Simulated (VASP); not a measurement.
A convergence study with VASP on GaN (wurtzite): one setting is varied, all else stays as given below, so the limit is that of these other settings. Each run relaxes cell and ions from the cell shown. The basis is that of the starting cell, so low cut-offs carry a Pulay error.

```xyz
4
Lattice="1.5950 -2.7626 0.0000 1.5950 2.7626 0.0000 0.0000 0.0000 5.1900" Properties=species:S:1:pos:R:3 pbc="T T T"
Ga     1.5950    -0.9209     2.5950
Ga     1.5950     0.9209     0.0000
N      1.5950    -0.9209     4.5516
N      1.5950     0.9209     1.9566
```

Method: PBEsol GGA, VASP's PBE PAW potentials (set 64) (plane waves; VASP 6.6.1). The tightest run used: 800 eV cut-off, 7×7×4 Γ-centred mesh, Gaussian smearing of 0.050 eV, potentials Ga_d N.

### Question
The settings run are ENCUT = 250; ENCUT = 300; ENCUT = 350; ENCUT = 400; ENCUT = 450; ENCUT = 500; ENCUT = 550; ENCUT = 600; ENCUT = 650; ENCUT = 700; ENCUT = 750; ENCUT = 800. From which on does the relaxed volume stay within 0.05 Å³/atom of the tightest run?…

### Answer
From ENCUT = 450 on: it is off by 0.043 there and by no more than 0.05 in any finer run, while ENCUT = 400 is off by 0.184.
```csv
setting,relaxed volume (Å³/atom),E (eV/atom),plane waves,difference judged (Å³/atom)
ENCUT = 250,9.968,-6.7875,422,1.391
ENCUT = 300,10.575,-6.6277,556,0.784
ENCUT = 350,10.931,-6.5751,695,0.428
ENCUT = 400,11.175,-6.5706,848,0.184
ENCUT = 450,11.316,-6.5687,1014,0.043
ENCUT = 500,11.356,-6.5670,1182,0.003
ENCUT = 550,11.355,-6.5669,1358,0.004
ENCUT = 600,11.348,-6.5678,1542,0.011
ENCUT = 650,11.346,-6.5688,1762,0.013
ENCUT = 700,11.352,-6.5697,1935,0.008
ENCUT = 750,11.354,-6.5702,2150,0.005
ENCUT = 800,11.359,-6.5706,2388,0.000
```

The compound is GaN in the wurtzite structure.
